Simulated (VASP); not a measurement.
A 71-atom supercell of ZnO (wurtzite) holds F on the O site with a neighbouring Zn vacancy in charge state +0. It is relaxed twice, with the total moment held at 1 and at 3 μB. These are PBE GGA, VASP's PBE PAW potentials (set 64) (plane waves; VASP) values and carry that method's errors. Run with PREC = Normal, LREAL = Auto, ISYM = 0, EDIFF = 1E-5, 400 eV cut-off, 1×1×1 Γ-centred mesh, Gaussian smearing of 0.050 eV, potentials Zn O F.

The supercell is sampled at Γ alone, which is coarse: total energies, pressure and levels can be off, energies of defects by several tenths of an eV.

Q: Which spin state lies lower, and by how much?

A: The state with 1 μB lies lower, by 0.77 eV. Holding 3 μB lifts an electron into the conduction band, so this difference mostly reflects the band gap, which PBE makes far too small in ZnO, and not a spin splitting within the defect's own levels.

The cell is a supercell with a defect, built from ZnO (wurtzite).
